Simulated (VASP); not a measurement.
# CsAuF3 (Pm-3m) in VASP: relaxation of cell and atoms with PBEsol+D4

Aim: the relaxation of cell and atoms of CsAuF3 with PBEsol+D4.

Program: VASP 6.6.1. These are calculated values, not measurements. Logs are shortened: lines on timing, memory, paths and dates and some standing lists are left out, and cuts for length are marked.

**1. The cell of the first run**

The structure is cubic, space group Pm-3m (No. 221). The conventional cell has a = 4.830 Å, b = 4.830 Å, c = 4.830 Å, α = 90.00°, β = 90.00°, γ = 90.00°. Within 4.5 Å of Cs (site symmetry m-3m) lie 12 F at 3.42 Å and 8 Au at 4.18 Å. Au (site symmetry m-3m) has 6 F at 2.42 Å within 3.2 Å. Within 3.2 Å of F (site symmetry 4/mmm) lie 2 Au at 2.42 Å.

**2. Relaxation of cell and atoms, PBEsol+D4**

INCAR

```
SYSTEM = CsAuF3
PREC = Accurate
ENCUT = 600
EDIFF = 1E-6
ISMEAR = 1
SIGMA = 0.1
LREAL = .FALSE.
LASPH = .TRUE.
NELM = 100
ALGO = Normal
ISIF = 3
LWAVE = .FALSE.
LCHARG = .FALSE.
GGA = PS
IVDW = 13
IBRION = 2
NSW = 80
EDIFFG = -0.01
```

KPOINTS

```
Automatic mesh
0
G
  4 4 4
  0 0 0
```

POSCAR

```
CsAuF3
1.0
    4.8300000000      0.0000000000      0.0000000000
    0.0000000000      4.8300000000      0.0000000000
    0.0000000000      0.0000000000      4.8300000000
Cs Au F
1 1 3
Direct
    0.0000000000      0.0000000000      0.0000000000
    0.5000000000      0.5000000000      0.5000000000
    0.5000000000      0.5000000000      0.0000000000
    0.0000000000      0.5000000000      0.5000000000
    0.5000000000      0.0000000000      0.5000000000
```

Potentials or basis: VASP PAW PBE potentials, release 64 (Cs_sv, Au, F).

Command:

```bash
> cat potpaw_PBE.64/Cs_sv/POTCAR potpaw_PBE.64/Au/POTCAR potpaw_PBE.64/F/POTCAR > POTCAR
> mpirun -np 1 vasp_std > vasp.out
```

OUTCAR:

```text
SYSTEM = CsAuF3
   PREC = Accurate
   ENCUT = 600
   EDIFF = 1E-6
   ISMEAR = 1
   LREAL = .FALSE.
   LASPH = .TRUE.
   NELM = 100
   ISIF = 3
   GGA = PS
   IVDW = 13
   IBRION = 2
   NSW = 80
   EDIFFG = -0.01

 ion  position               nearest neighbor table
   1  0.000  0.000  0.000-
   2  0.500  0.500  0.500-   3 2.42   4 2.42   5 2.42   3 2.42   5 2.42   4 2.42
   3  0.500  0.500  0.000-   2 2.42   2 2.42
   4  0.000  0.500  0.500-   2 2.42   2 2.42
   5  0.500  0.000  0.500-   2 2.42   2 2.42

  LATTYP: Found a simple cubic cell.
 ALAT       =     4.8300000000

  Lattice vectors:

 A1 = (   4.8300000000,   0.0000000000,   0.0000000000)
 A2 = (   0.0000000000,   4.8300000000,   0.0000000000)
 A3 = (   0.0000000000,   0.0000000000,   4.8300000000)

Analysis of symmetry for initial positions (statically):
=====================================================================
 Subroutine PRICEL returns:
 Original cell was already a primitive cell.

 Routine SETGRP: Setting up the symmetry group for a
 simple cubic supercell.

 Subroutine GETGRP returns: Found 48 space group operations
 (whereof 48 operations were pure point group operations)
 out of a pool of 48 trial point group operations.

The static configuration has the point symmetry O_h .

Analysis of symmetry for dynamics (positions and initial velocities):
=====================================================================
 Subroutine PRICEL returns:
 Original cell was already a primitive cell.

 Routine SETGRP: Setting up the symmetry group for a
 simple cubic supercell.

 Subroutine GETGRP returns: Found 48 space group operations
 (whereof 48 operations were pure point group operations)
 out of a pool of 48 trial point group operations.

The dynamic configuration has the point symmetry O_h .

 Subroutine INISYM returns: Found 48 space group operations
 (whereof 48 operations are pure point group operations),
 and found     1 'primitive' translations

----------------------------------------------------------------------------------------

                                     Primitive cell

  volume of cell :     112.6786

  direct lattice vectors                    reciprocal lattice vectors
     4.830000000  0.000000000  0.000000000     0.207039337  0.000000000  0.000000000
     0.000000000  4.830000000  0.000000000     0.000000000  0.207039337  0.000000000
     0.000000000  0.000000000  4.830000000     0.000000000  0.000000000  0.207039337

  length of vectors
     4.830000000  4.830000000  4.830000000     0.207039337  0.207039337  0.207039337

  position of ions in fractional coordinates (direct lattice)
     0.000000000  0.000000000  0.000000000
     0.500000000  0.500000000  0.500000000
     0.500000000  0.500000000  0.000000000
     0.000000000  0.500000000  0.500000000
     0.500000000  0.000000000  0.500000000

  ion indices of the primitive-cell ions
   primitive index   ion index
                 1           1
                 2           2
                 3           3
                 4           4
                 5           5

----------------------------------------------------------------------------------------

 KPOINTS: Automatic mesh

Automatic generation of k-mesh.
 Grid dimensions read from file:
 generate k-points for:    4    4    4

 Generating k-lattice:

  Cartesian coordinates                     Fractional coordinates (reciprocal lattice)
     0.051759834  0.000000000  0.000000000     0.250000000  0.000000000  0.000000000
     0.000000000  0.051759834  0.000000000     0.000000000  0.250000000  0.000000000
     0.000000000  0.000000000  0.051759834     0.000000000  0.000000000  0.250000000

  Length of vectors
     0.051759834  0.051759834  0.051759834

  Shift w.r.t. Gamma in fractional coordinates (k-lattice)
     0.000000000  0.000000000  0.000000000

 Subroutine IBZKPT returns following result:
 ===========================================

 Found     10 irreducible k-points:

 Following reciprocal coordinates:
            Coordinates               Weight
  0.000000  0.000000  0.000000      1.000000
  0.250000  0.000000  0.000000      6.000000
  0.500000  0.000000  0.000000      3.000000
  0.250000  0.250000  0.000000     12.000000
  0.500000  0.250000  0.000000     12.000000
  0.500000  0.500000  0.000000      3.000000
  0.250000  0.250000  0.250000      8.000000
  0.500000  0.250000  0.250000     12.000000
  0.500000  0.500000  0.250000      6.000000
  0.500000  0.500000  0.500000      1.000000
   k-points           NKPTS =     10   k-points in BZ     NKDIM =     10   number of bands    NBANDS=     24
   number of dos      NEDOS =    301   number of ions     NIONS =      5
   total plane-waves  NPLWV =  64000
   dimension x,y,z NGX =    40 NGY =   40 NGZ =   40
   dimension x,y,z NGXF=    80 NGYF=   80 NGZF=   80
   ions per type =               1   1   3
   NGX,Y,Z   is equivalent  to a cutoff of  13.77, 13.77, 13.77 a.u.
   NGXF,Y,Z  is equivalent  to a cutoff of  27.54, 27.54, 27.54 a.u.
 SYSTEM =  CsAuF3
   PREC   = accura    normal or accurate (medium, high low for compatibility)
   ISTART =      0    job   : 0-new  1-cont  2-samecut
   ICHARG =      2    charge: 1-file 2-atom 10-const
   ISPIN  =      1    spin polarized calculation?
   LNONCOLLINEAR =      F non collinear calculations
   LSORBIT =      F    spin-orbit coupling
   LASPH  =      T    aspherical Exc in radial PAW
   ENCUT  =  600.0 eV  44.10 Ry    6.64 a.u.   9.65  9.65  9.65*2*pi/ulx,y,z
   NELM   =    100;   NELMIN=  2; NELMDL= -5     # of ELM steps
   EDIFF  = 0.1E-05   stopping-criterion for ELM
   LREAL  =      F    real-space projection
   EDIFFG = -.1E-01   stopping-criterion for IOM
   NSW    =     80    number of steps for IOM
   IBRION =      2    ionic relax: 0-MD 1-quasi-New 2-CG
   NFREE  =      1    steps in history (QN), initial steepest desc. (CG)
   ISIF   =      3    stress and relaxation
   ISYM   =      2    0-nonsym 1-usesym 2-fastsym
   POTIM  = 0.5000    time-step for ionic-motion
   TEBEG  =    0.0;   TEEND  =   0.0 temperature during run
   PSTRESS=    0.0 pullay stress
   NELECT =      41.0000    total number of electrons
   NUPDOWN=      -1.0000    fix difference up-down
   EMIN   =  10.00;   EMAX   =-10.00  energy-range for DOS
   EFERMI =   0.00;   METHOD = LEGACY
   ISMEAR =     1;   SIGMA  =   0.10  broadening in eV -4-tet -1-fermi 0-gaus
   EFERMI_NEDOS =   21; number of points for ismear=-14 and -15
   IALGO  =     38    algorithm
   IMIX   =      4    mixing-type and parameters
     AMIX     =   0.40;   BMIX     =  1.00
     AMIX_MAG =   1.60;   BMIX_MAG =  1.00
  volume/ion in A,a.u.               =      22.54       152.08
  Fermi-wavevector in a.u.,A,eV,Ry     =   1.168752  2.208621 18.585299  1.365981
  Thomas-Fermi vector in A             =   2.305234
   LORBIT       =      0    0 simple, 1 ext, 2 COOP (PROOUT), +10 PAW based schemes
   GGA     = PS    functional components
   LHFCALC =     F    Hartree Fock is set to
   AEXX    =    0.0000 exact exchange contribution
   IVDW    =    13    specifies the selected vdW correction
   LEPSILON=     F    determine dielectric tensor
   LRPA    =     F    only Hartree local field effects (RPA)
 conjugate gradient relaxation of ions
 non-spin polarized calculation
 Methfessel and Paxton  Order N= 1 SIGMA  =   0.10
  energy-cutoff  :      600.00
  volume of cell :      112.68
 maximum number of plane-waves:      3840
 NGX is ok and might be reduce to    40
   NGX = 19   NGY = 19   NGZ = 19

--------------------------------------- Ionic step        1  -------------------------------------------

 number of electron      40.9999960 magnetization

 Free energy of the ion-electron system (eV)
  ---------------------------------------------------
  ext. energy  EPLUGINS =         0.00000000
  ---------------------------------------------------
  free energy    TOTEN  =       -18.10122159 eV

  energy without entropy =      -18.09943888  energy(sigma->0) =      -18.10062735

 E-fermi :  -0.6922     XC(G=0):  -8.7015

 val. band max:       -0.8570329074   @ k =   0.5000   0.5000   0.2500
 cond. band min:      -0.6621748366   @ k =   0.5000   0.2500   0.0000
 fundamental gap:      0.1948580708
 Fermi energy:        -0.6922093781

 k-point     1 :       0.0000    0.0000    0.0000
  band No.  band energies     occupation
      1     -21.5479      2.00000
      2     -21.3751      2.00000
      3     -21.3751      2.00000
      4     -19.7613      2.00000
      5      -6.6007      2.00000
      6      -6.6007      2.00000
[... 16 lines left out ...]
     23       6.0841      0.00000
     24       6.0841      0.00000
[... 673 lines left out ...]
 POSITION                                       TOTAL-FORCE (eV/Angst)
 -----------------------------------------------------------------------------------
      0.00000      0.00000      0.00000         0.000000      0.000000      0.000000
      2.22100      2.22100      2.22100        -0.000000     -0.000000      0.000000
      2.22100      2.22100      0.00000         0.000000      0.000000      0.000000
      0.00000      2.22100      2.22100        -0.000000     -0.000000      0.000000
      2.22100      0.00000      2.22100        -0.000000     -0.000000      0.000000
 -----------------------------------------------------------------------------------
    total drift:                               -0.000000      0.000000     -0.000000

  FREE ENERGIE OF THE ION-ELECTRON SYSTEM (eV)
  ---------------------------------------------------
  free  energy   TOTEN  =       -19.3700150095 eV

  energy  without entropy=      -19.3665120100  energy(sigma->0) =      -19.36884734

--------------------------------------- Ionic step        5  -------------------------------------------

 number of electron      40.9999989 magnetization

 Free energy of the ion-electron system (eV)
  ---------------------------------------------------
  ext. energy  EPLUGINS =         0.00000000
  ---------------------------------------------------
  free energy    TOTEN  =       -18.93483798 eV

  energy without entropy =      -18.93134460  energy(sigma->0) =      -18.93367352

 E-fermi :   2.0284     XC(G=0):  -9.9976

 val. band max:        1.7766481852   @ k =   0.5000   0.5000   0.2500
 cond. band min:       2.0590595450   @ k =   0.5000   0.2500   0.0000
 fundamental gap:      0.2824113598
 Fermi energy:         2.0283772637

 k-point     1 :       0.0000    0.0000    0.0000
  band No.  band energies     occupation
      1     -20.7605      2.00000
      2     -20.4045      2.00000
      3     -20.4045      2.00000
      4     -17.8042      2.00000
      5      -4.9950      2.00000
      6      -4.9950      2.00000
[... 16 lines left out ...]
     23       7.6357      0.00000
     24       7.6357      0.00000
[... 258 lines left out ...]
 VOLUME and BASIS-vectors are now :
 -----------------------------------------------------------------------------
  energy-cutoff  :      600.00
  volume of cell :       87.90
      direct lattice vectors                 reciprocal lattice vectors
     4.446245896 -0.000000000  0.000000000     0.224908838 -0.000000000 -0.000000000
     0.000000000  4.446245896  0.000000000     0.000000000  0.224908838 -0.000000000
     0.000000000  0.000000000  4.446245896    -0.000000000 -0.000000000  0.224908838

 POSITION                                       TOTAL-FORCE (eV/Angst)
 -----------------------------------------------------------------------------------
      0.00000      0.00000      4.44625         0.000000     -0.000000      0.000000
      2.22312      2.22312      2.22312         0.000000     -0.000000      0.000000
      2.22312      2.22312      4.44625        -0.000000      0.000000      0.000000
      4.44625      2.22312      2.22312         0.000000     -0.000000      0.000000
      2.22312      4.44625      2.22312         0.000000     -0.000000      0.000000
 -----------------------------------------------------------------------------------
    total drift:                                0.000000     -0.000000     -0.000000

  FREE ENERGIE OF THE ION-ELECTRON SYSTEM (eV)
  ---------------------------------------------------
  free  energy   TOTEN  =       -19.3701382902 eV

  energy  without entropy=      -19.3666449052  energy(sigma->0) =      -19.36897383

 reached required accuracy - stopping structural energy minimisation
```

Wall time 85 s (1 thread of Intel Xeon Platinum 8375C at 2.90GHz (Ice Lake), shared host); peak memory 0.26 GiB.

What came out:

| Item | Value |
| --- | --- |
| Free energy | -19.3701 eV |
| Relaxed volume | 17.58 Å³/atom |
| Relaxed cell | a = 4.446 Å, b = 4.446 Å, c = 4.446 Å, α = 90.00°, β = 90.00°, γ = 90.00° |
| Space group after relaxing (to 0.1 Å) | Pm-3m (No. 221) |
| Energy gained by relaxing | 186.5 meV/atom |
| Ionic steps | 5 |
| Pressure after relaxing | 0.0 GPa |
| Band gap on the k mesh | zero (an odd number of electrons rules out a gap without spin polarisation) |
| Dispersion energy per atom | -0.087 eV |

Step by step:
| step | energy change (eV) | largest force (eV/Å) | pressure (GPa) | volume (Å³) |
| --- | --- | --- | --- | --- |
| 1 | 0.0000 | 0.0000 | -9.20 | 112.68 |
| 2 | -0.8754 | 0.0000 | -3.48 | 92.86 |
| 3 | -0.9324 | 0.0000 | -0.19 | 88.10 |
| 4 | -0.9324 | 0.0000 | 0.17 | 87.65 |
| 5 | -0.9325 | 0.0000 | -0.01 | 87.90 |

Final structure:
```xyz
5
Lattice="4.4462 0.0000 0.0000 0.0000 4.4462 0.0000 0.0000 0.0000 4.4462" Properties=species:S:1:pos:R:3 pbc="T T T"
Cs    0.0000    0.0000    4.4462
Au    2.2231    2.2231    2.2231
F     2.2231    2.2231    4.4462
F     4.4462    2.2231    2.2231
F     2.2231    4.4462    2.2231
```

Caveat: the volume moved by over 15 % at a fixed basis, so the end points are rough; the PAW data sets were made with another functional, which shifts forces and pressure a little; spin-orbit coupling is left out, which moves the levels of the heavy elements; an odd number of electrons without spin polarisation forces a metal; a magnetic or distorted state may lie lower.
